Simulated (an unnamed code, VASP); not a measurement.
# Cross-check of GeSe2 between VASP and the unnamed code

Wanted: the spread between two codes on one cell, functional and k mesh. The cell is taken from a series of runs on this material, whose earlier steps may have relaxed, scaled, displaced or heated it; both programs get it as it stands.

Program: the unnamed code. Level of theory: plane waves, with VASP 6.6.1 beside it; PBE. Results are calculated unless marked as measured.

## 1. The structure

The cell holds 3 atoms: 1 Ge and 2 Se. Cell: a = 3.534 Å, b = 3.455 Å, c = 30.460 Å, α = 90.0°, β = 90.0°, γ = 120.8°. Vacuum lies along c.

## 2. The unnamed code: zone-centre phonons, PBE

The unnamed code runs on its PAW soft_1 files.

Second derivatives magnify differences that forces hide, and they need a tight electronic threshold.

Contents of input.yaml:

```yaml
crystal:
  lattice:
    - [3.5341328992, 0.0, 0.0]
    - [-1.7670664496, 2.968829405, 0.0]
    - [0.0, 0.0, 30.46]
  atoms:
    - { symbol: Ge, position: [0.3324347157, 0.6648694315, 0.3282994091] }
    - { symbol: Se, position: [0.6671159755, 0.334231951, 0.384090864] }
    - { symbol: Se, position: [0.6671159755, 0.334231951, 0.2725079542] }
  periodic: [true, true, false]
kpoints:
  mp_grid: { grid: [15, 15, 1] }
hamiltonian:
  xc: pbe
  pseudopotentials: { kind: paw, paw: { folder: soft_1 } }
scf:
  occupations: { method: methfessel_paxton, width: 0.2 }
output:
  eigenvalues: true
phonons:
  method: dfpt
```

Command:

```console
> dft run input.yaml --threads 4 --pin off --max-ram 16384MiB --backend cpu --events-out ev --progress --plain --runs-dir out
```

Numbers of over 12 decimals in the logs are rounded to 6 here.

The log of the run:

```text
Warning: crystal.symmetry: narrowed to the stabiliser of the run's FFT grids — unitary ops 4 → 2. A phonons.method: dfpt run fills in the rows of the dynamical matrix that it does not solve by its symmetry operations, which is exact only for operations that map its FFT grids onto themselves: filled in by any other, the frequencies could depend on the order in which like atoms are typed, or, by more than the grids' own error, on where the crystal sits among the grids' points. Excluded: 2 operations. The run can therefore solve more perturbations, solve them on more k-points, or both, and cost more. [rest of the remark cut]
Engine: dft, aarch64-unknown-linux-gnu
Pseudopotentials: kind: paw
Pseudopotential: Ge, paw, valence charge 14, recommended cutoff 420 eV (normal), soft_1/Ge.paw
Pseudopotential: Se, paw, valence charge 16, recommended cutoff 420 eV (normal), soft_1/Se.paw
Functional definition: PBE
  parameter kappa = 0.804
  parameter beta = 0.066725
  exchange = pbe_x(kappa = kappa, mu = beta*pi^2/3)
  correlation = pbe_c(beta = beta)
Crystal: 3 atoms, lattice volume = 319.594 Å³
Basis set: ecut = 420 eV, 6225 PW (Γ), exchange–correlation on 48×48×432 points (8 copies of the dense FFT grid, shifted against one another)
Bands: 28, of which v1, the nominal top of the filled ones, is band 23 counted from 1 (22 counted from 0)
Symmetry: 4 space group operations
k-points: 64 of 225 (irreducible under 2 space group operations, time reversal used)
Non-local potential: Ge, projectors of the file, l = 0: 2, l = 1: 2, l = 2: 3, l = 3: 1
Non-local potential: Se, projectors of the file, l = 0: 2, l = 1: 2, l = 2: 3, l = 3: 1
PAW form: soft (Blöchl's): semilocal exchange-correlation on the pseudo side does not see the compensation charge
PAW one-centre angular grid: Ge, 590 points (default); XC on 64 Gauss nodes
PAW one-centre angular grid: Se, 590 points (default); XC on 64 Gauss nodes
Initial density: superposition of atomic densities (neutral atoms: chi_scale 0, normalization atom)
Initial wavefunctions: pseudopotential atomic-orbital guess
Functional: x = pbe(κ = 0.804, μ = 0.219515), c = pbe(β = 0.066725)
iter 1 solved again at ethr=1.13e-3 eV; its pass at ethr=3.10e-3 eV (dr2=5.20e-1 eV) is discarded
SCF iter   1: F=—  HF=-15232.778535 eV  |F-HF|=—  |Δ(HF+E_count)|=         —  Δρ=1.27e-2  dr2=5.23e-1  ethr=1.13e-3  ⟨swp⟩=1.8  Hψ=12773  notcnv=0
preconditioner: auto → LDOS  [metal: Δε(μ)=0.067 eV  Ē_g=9.834 eV  σ=0.200 eV  W_gap=0.28  n_scr=18 (ndim 8)  ℏωp=8.3 eV  f_vac=0.761  D(μ)=1.38/eV (n_scr^D=8)  β→1.0]
SCF iter   2: F=—  HF=-15232.674763 eV  |F-HF|=—  |Δ(HF+E_count)|=   1.04e-1  S|Δr|=    0.00e0  Δρ=3.99e-3  dr2=6.85e-2  ethr=1.13e-3  ⟨swp⟩=3.9  Hψ=3581  notcnv=0
SCF iter   3: F=—  HF=-15232.660939 eV  |F-HF|=—  |Δ(HF+E_count)|=   1.38e-2  S|Δr|=    0.00e0  Δρ=1.52e-3  dr2=1.21e-2  ethr=1.49e-4  ⟨swp⟩=3.2  Hψ=4351  notcnv=0  defer=19
SCF iter   4: F=—  HF=-15232.655183 eV  |F-HF|=—  |Δ(HF+E_count)|=   5.76e-3  S|Δr|=    0.00e0  Δρ=5.22e-4  dr2=1.23e-3  ethr=2.64e-5  ⟨swp⟩=2.6  Hψ=2815  notcnv=0  defer=19
SCF iter   5: F=—  HF=-15232.654819 eV  |F-HF|=—  |Δ(HF+E_count)|=   3.64e-4  S|Δr|=    0.00e0  Δρ=1.18e-4  dr2=7.50e-5  ethr=2.67e-6  ⟨swp⟩=3.4  Hψ=3901  notcnv=0  defer=19
SCF iter   6: F=—  HF=-15232.654789 eV  |F-HF|=—  |Δ(HF+E_count)|=   3.01e-5  S|Δr|=    0.00e0  Δρ=3.31e-5  dr2=4.61e-6  ethr=1.63e-7  ⟨swp⟩=2.9  Hψ=2853  notcnv=0  defer=19
SCF iter   7: F=—  HF=-15232.654827 eV  |F-HF|=—  |Δ(HF+E_count)|=   3.83e-5  S|Δr|=    0.00e0  Δρ=6.47e-6  dr2=1.31e-7  ethr=1.00e-8  ⟨swp⟩=3.0  Hψ=3209  notcnv=0  defer=19
SCF iter   8: F=—  HF=-15232.654827 eV  |F-HF|=—  |Δ(HF+E_count)|=   3.18e-7  S|Δr|=    0.00e0  Δρ=1.57e-6  dr2=1.76e-8  ethr=2.85e-10  ⟨swp⟩=3.7  Hψ=4028  notcnv=0  defer=19
SCF iter   9: F=—  HF=-15232.654827 eV  |F-HF|=—  |Δ(HF+E_count)|=   1.59e-8  S|Δr|=    0.00e0  Δρ=5.38e-7  dr2=1.22e-9  ethr=3.84e-11  ⟨swp⟩=3.2  Hψ=3532  notcnv=0  defer=19
SCF iter  10: F=—  HF=-15232.654827 eV  |F-HF|=—  |Δ(HF+E_count)|=   5.41e-9  S|Δr|=    0.00e0  Δρ=1.33e-7  dr2=6.36e-11  ethr=2.66e-12  ⟨swp⟩=3.0  Hψ=3667  notcnv=0  defer=19
SCF iter  11: F=-15232.654827 eV  HF=-15232.654827 eV  |F-HF|=2.51e-10  |Δ(HF+E_count)|=   2.40e-9  S|Δr|=    0.00e0  Δρ=2.67e-8  dr2=2.76e-12  ethr=1.00e-12  ⟨swp⟩=14.9  Hψ=12412  notcnv=0
SCF 1 converged in 11 iterations: F = -15232.654827 eV  dr2 = 2.76e-12
  greatest PAW one-centre occupation: 1.000 electrons in one spin orbital (limit 2), on the Se atom at site 2 (counted from 0), in its partial waves of l = 2
DFPT response loops at Γ: preconditioner auto → none (partly filled bands, converged f_vac=0.764); β = 0.50; Broyden in place of MSR1
SCF converged after 11 iterations
Stability not checked: this state was not tested for a lower state beside it, because cold or Methfessel-Paxton smearing, or corrected tetrahedra, fill the levels in a way that the test cannot read (fill_not_monotonic; see scf.lower_state_search)
Free energy (F): -15232.654827 eV
Harris-Foulkes:  -15232.654827 eV  (|F-HF|=2.51e-10)
Internal energy: -15232.657811 eV  (E = F + TS)
E sigma→0 (E₀):  -15232.655573 eV
Entropy (-TS):   0.002984 eV (0.995 meV/atom)
Fermi energy:    -5.500719 eV
Step filling:    the computed levels leave a gap of 0.0319 eV = 0.2 smearing widths at the electron count; against every level under it full and every level over it empty, smearing changes F+E_penalty+E_count by +1.775 meV and its σ→0 estimate by +1.029 meV
--- Per-component energies (eV) ---
  E_band       = -1541.297502
  E_kinetic    = 312.330168
  E_local      = -114811.281187  (includes V_loc(G=0)·N_el)
  E_nonlocal   = -490.550861
  E_hartree    = 57180.230265
  E_xc         = -240.607912
  E_vxc        = -244.163067  (∫ρ·V_xc dr)
  E_paw        = -6273.610836  (= ΣΔE_a)
  E_vpaw       = -668.092131  (= ΣTr[D̂ρ^β])
  E_aug_tail   = -0.000736  (compensation charges beyond the density's cutoff)
  E_ewald      = 49090.833291
  E_smearing   = 0.002984  (= −TS)
  E_closure    = -0.000000  (closes the sum)
  Σ components = -15232.654827   (vs F -15232.654827, Δ=0.00e0)
--- Band table (eV; the first three rows and the last of 64) ---
  k-point 0: bands = [... 19 lower, -5.8953, -5.6804, -4.9132, -4.7306, -4.7073, -1.4867 (-1.4867°), -1.2325 (-1.2326°), -1.1977, ... 1 higher]
  k-point 1: bands = [... 19 lower, -6.3530, -6.0311, -5.1357, -4.9844, -4.2919, -1.4614 (-1.4614°), -1.3597 (-1.3597°), -0.9686, ... 1 higher]
  k-point 2: bands = [... 19 lower, -7.4277, -6.3690, -6.0058, -5.1752, -4.0200, -1.8843, -1.0821 (-1.0821°), -0.5266, ... 1 higher]
  k-point 63: bands = [... 19 lower, -9.5623, -9.1850, -7.2754, -6.3043, -4.9444, -2.5656, -0.4823, -0.1324, ... 1 higher]
  ° read free of the cell's end (the report's vacuum.weakly_bound_levels)
--- Phonons (Γ-DFPT): 9 representative perturbations + reference, on 64 of 225 k-points (Σ response iterations 32) ---
  ASR residual: 5.113e-5 → 0.000e0 eV/Å²; symmetrization residual: 1.591e-5 eV/Å²
  The last average, over the group as it would stand without the narrowing to the FFT grids, took up to 3.985e-5 eV/Å² of the zone centre's force constants
  ASR residual per site (eV/Å²): 3.50e-5 5.11e-5 5.09e-5
  Γ frequencies (cm⁻¹): -76.20 -72.12 0.00 0.00 0.00 132.88 139.96 164.31 172.18
  non-analytic LO–TO correction: not included (Born effective charges unavailable; polar crystals: no LO–TO splitting at Γ)
```

It took 2.3 min on 4 threads of Arm Neoverse V1, shared host; peak memory 2.1 GiB.

Reading the cycles: dr2 is the Hartree energy of the density residual (eV), the measure of convergence; HF is the Harris–Foulkes estimate of the energy, which meets the free energy F at convergence.

(Part 1 of 2 ends here.)

[Lines on the potential files, build, host, timing and source positions are cut from VASP's logs without a mark.]

[Logs are printed without paths, hosts, clocks, repeated set-up lines and the standing remarks that a program may print on its own settings, such as how far it seeks lower states.]

[Hosts, paths, dates, database ids (printed as entryN), source tags and the programs' standing remarks are cut or masked in the printed files.]

[VASP runs that did not converge can be left out without a line of their own.]
